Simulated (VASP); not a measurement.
A periodic (001) film of ZnS (zinc blende) under biaxial in-plane strain, normal axis and ions relaxed with PBEsol. Gaps from mBJ in VASP (PAW), over mesh and path in the film cell's folded zone.

```
strain (%)  gap (eV)
----------  --------
-1             3.799
+0             3.788
+1             3.716
```

Take the slope on the side of tension and predict the gap at +3 %.

The slope is -0.072 eV per cent, which gives 3.788 + (-0.072)(+3) = 3.57 eV. The run gave 3.57 eV, -0.00 eV from the line.

The compound is ZnS in the zinc blende structure.
